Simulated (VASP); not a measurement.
# From VASP inputs to the unnamed code: LaSb (distorted rocksalt)

INCAR

```
LWAVE = .FALSE.
ISMEAR = -1
ISIF = 2
SIGMA = 0.02
LREAL = .FALSE.
NBANDS = 15
GGA = PS
ENCUT = 520
PREC = Accurate
EDIFF = 1E-7
IBRION = -1
NSW = 0
LCHARG = .FALSE.
NELM = 120
LASPH = .TRUE.
```

KPOINTS

```
KPOINTS created by Atomic Simulation Environment
0
Gamma
6 6 6
0 0 0
```

POSCAR

```
La Sb
 1.0000000000000000
     0.0227000000000000    3.2082999999999999    3.2667000000000002
     3.3595999999999999   -0.0485000000000000    3.3380000000000001
     3.3416999999999999    3.2616000000000001   -0.0306000000000000
 La  Sb
   1   1
Cartesian
  3.3504824099999997  0.0047865300000000  3.3686200200000003
  3.3948194800000002  3.2117930599999998  3.3024902400000000
```

VASP ran with the recommended PBE PAW datasets (16 valence electrons in the cell).

**Question.** Translate these files to an unnamed-code input.

**Answer.** 

```yaml
crystal:
  lattice:
    - [0.0227, 3.2083, 3.2667]
    - [3.3596, -0.0485, 3.338]
    - [3.3417, 3.2616, -0.0306]
  atoms:
    - { symbol: La, position: [0.0144, 0.9951, 0.0021] }
    - { symbol: Sb, position: [0.4976, 0.507, 0.5028] }
kpoints:
  mp_grid: { grid: [6, 6, 6] }
hamiltonian:
  xc: pbesol
scf:
  occupations: { method: fermi_dirac, width: 0.02 }
  n_extra_bands: 4
output:
  forces: true
  stress: true
  eigenvalues: true
```

Other inputs would serve too.

```
                                                                      VASP                            unnamed
gap between bands v and c on the k mesh  -0.39 eV (bands overlap: a metal)  -0.36 eV (bands overlap: a metal)
         least direct gap on the k mesh                            0.21 eV                            0.21 eV
                               pressure                           -3.4 GPa                           -3.4 GPa
                          largest force                          0.20 eV/Å                          0.20 eV/Å
```

Datasets and cutoffs are each program's own. VASP's cell holds 16 valence electrons and the unnamed code's 26. The unnamed code's stress includes a Pulay correction; VASP's doesn't.

Time and hardware: the PBEsol single point behind this (2 atoms in its input) took 3.4 min (wall time) on one MPI rank of Intel Xeon Platinum 8488C. Command: `mpirun -np 1 vasp_std`. The host was shared with other jobs.
